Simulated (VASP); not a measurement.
All values below come from PBEsol GGA, VASP's PBE PAW potentials (set 64) (plane waves; VASP 6.6.1).

The input files of a VASP run:

### POSCAR
```
Bi
1
    4.0941311410    -2.2616652923    -0.0157056033
    4.0941311410     2.2616652923    -0.0157056033
    2.8590103799     0.0000000000     3.7018030766
Bi
2
Direct
  0.2366323659   0.2366323659   0.2366323659
  0.7633676341   0.7633676341   0.7633676341
```

### INCAR
```
# general
SYSTEM   =  Bi
PREC     =  Accurate
ENCUT    =  400
LREAL    =  F
LASPH    =  T
ICHARG   =  11

# electronic loop
EDIFF    =  1E-7
NELM     =  100
ALGO     =  Normal
LMAXMIX  =  4

# smearing
ISMEAR   =  0
SIGMA    =  0.05

# functional
GGA      =  PS

# output
LWAVE    =  F
LCHARG   =  F
LORBIT   =  11
```

File KPOINTS:
```
k-points along high-symmetry lines
12
Line-mode
Reciprocal
  0.000000   0.000000   0.000000 ! GAMMA
 -0.500000  -0.500000  -0.500000 ! T

 -0.500000  -0.500000  -0.500000 ! T
 -0.240257  -0.759743  -0.500000 ! H_2

  0.240257  -0.500000  -0.240257 ! H_0
 -0.000000  -0.500000   0.000000 ! L

 -0.000000  -0.500000   0.000000 ! L
  0.000000   0.000000   0.000000 ! GAMMA

  0.000000   0.000000   0.000000 ! GAMMA
  0.370129  -0.370129   0.000000 ! S_0

 -0.000000  -0.629871  -0.370129 ! S_2
  0.000000  -0.500000  -0.500000 ! F

  0.000000  -0.500000  -0.500000 ! F
  0.000000   0.000000   0.000000 ! GAMMA
```

POTCAR, in this order: Bi_d (PBE.64 set). Program: vasp_std. Read from the step before: CHGCAR.

What VASP printed:

**OUTCAR**
```
 ion  position               nearest neighbor table
   1  0.237  0.237  0.237-   2 3.08   2 3.08   2 3.08   2 3.45   2 3.45   2 3.45
   2  0.763  0.763  0.763-   1 3.08   1 3.08   1 3.08   1 3.45   1 3.45   1 3.45
  LATTYP: Found a trigonal (rhomboedric) cell.
 ALAT       =     4.6773161493
 COS(alpha) =     0.5323797561
 Subroutine PRICEL returns:
 Original cell was already a primitive cell.
 Subroutine GETGRP returns: Found 12 space group operations
The static configuration has the point symmetry D_3d.
The dynamic configuration has the point symmetry D_3d.
 Subroutine INISYM returns: Found 12 space group operations
   k-points           NKPTS =     84   k-points in BZ     NKDIM =     84   number of bands    NBANDS=     19
   number of dos      NEDOS =    301   number of ions     NIONS =      2
   total plane-waves  NPLWV =  32768
   dimension x,y,z NGX =    32 NGY =   32 NGZ =   32
   dimension x,y,z NGXF=    64 NGYF=   64 NGZF=   64
   ions per type =               2
   PREC   = accura    normal or accurate (medium, high low for compatibility)
   ISTART =      0    job   : 0-new  1-cont  2-samecut
   ICHARG =     11    charge: 1-file 2-atom 10-const
   ISPIN  =      1    spin polarized calculation?
   LNONCOLLINEAR =      F non collinear calculations
   LSORBIT =      F    spin-orbit coupling
   INIWAV =      1    electr: 0-lowe 1-rand  2-diag
...
```

### OSZICAR
```
       N       E                     dE             d eps       ncg     rms          rms(c)
DAV:   1     0.276074437285E+03    0.27607E+03   -0.14689E+04  3208   0.162E+03
DAV:   2     0.161390115895E+02   -0.25994E+03   -0.25510E+03  3207   0.420E+02
DAV:   3    -0.600021408061E+01   -0.22139E+02   -0.21470E+02  3705   0.147E+02
DAV:   4    -0.675259989147E+01   -0.75239E+00   -0.74985E+00  3710   0.298E+01
DAV:   5    -0.678775641723E+01   -0.35157E-01   -0.35155E-01  4456   0.561E+00
DAV:   6    -0.678850072688E+01   -0.74431E-03   -0.74431E-03  4286   0.715E-01
DAV:   7    -0.678851588773E+01   -0.15161E-04   -0.15161E-04  4405   0.970E-02
DAV:   8    -0.678851612766E+01   -0.23993E-06   -0.23929E-06  4283   0.134E-02
DAV:   9    -0.678851613125E+01   -0.35925E-08   -0.37184E-08  2401   0.205E-03
   1 F= -.67885161E+01 E0= -.67873502E+01  d E =-.233179E-02
```

File OUTCAR:
```
 val. band max:        6.3592908979   @ k =  -0.3583  -0.6417  -0.5000

 cond. band min:       6.3959570316   @ k =  -0.4528  -0.5472  -0.5000



 k-point     1 :       0.0000    0.0000    0.0000
  band No.  band energies     occupation
      1     -16.4535      2.00000
      2     -16.4535      2.00000
      3     -16.2951      2.00000
      4     -16.2951      2.00000
      5     -16.2844      2.00000
      6     -16.1019      2.00000
      7     -16.0929      2.00000
      8     -16.0929      2.00000
      9     -15.9632      2.00000
     10     -15.9632      2.00000
     11      -6.7868      2.00000
     12      -0.9778      2.00000
     13       4.9173      2.00000
     14       5.1794      2.00000
     15       5.1794      2.00000
     16       9.1484      0.00000
     17       9.4753      0.00000
     18       9.4753      0.00000
     19      11.9378      0.00000

 k-point     2 :      -0.0455   -0.0455   -0.0455
  band No.  band energies     occupation
      1     -16.4518      2.00000
      2     -16.4518      2.00000
      3     -16.2943      2.00000
      4     -16.2943      2.00000
      5     -16.2836      2.00000
      6     -16.1026      2.00000
      7     -16.0935      2.00000
      8     -16.0935      2.00000
      9     -15.9652      2.00000
     10     -15.9652      2.00000
     11      -6.7697      2.00000
     12      -1.0289      2.00000
     13       4.9385      2.00000
     14       5.1862      2.00000
     15       5.1862      2.00000
     16       9.0808      0.00000
     17       9.4120      0.00000
     18       9.4120      0.00000
     19      11.7559      0.00000

 k-point     3 :      -0.0909   -0.0909   -0.0909
  band No.  band energies     occupation
      1     -16.4466      2.00000
      2     -16.4466      2.00000
      3     -16.2920      2.00000
      4     -16.2920      2.00000
      5     -16.2813      2.00000
      6     -16.1047      2.00000
      7     -16.0954      2.00000
      8     -16.0954      2.00000
...
```

The density is held fixed in this step, so its total energy and stress have no physical meaning. Unless said otherwise, spin-orbit coupling is left out, though it shifts the bands of the heavy elements here.

The compound is Bi in the a7 structure. It was relaxed first. It comes out as a metal with no gap: the "val. band max" and "cond. band min" in the log are levels at sampled k-points on either side of the Fermi level, not the edges of a gap.
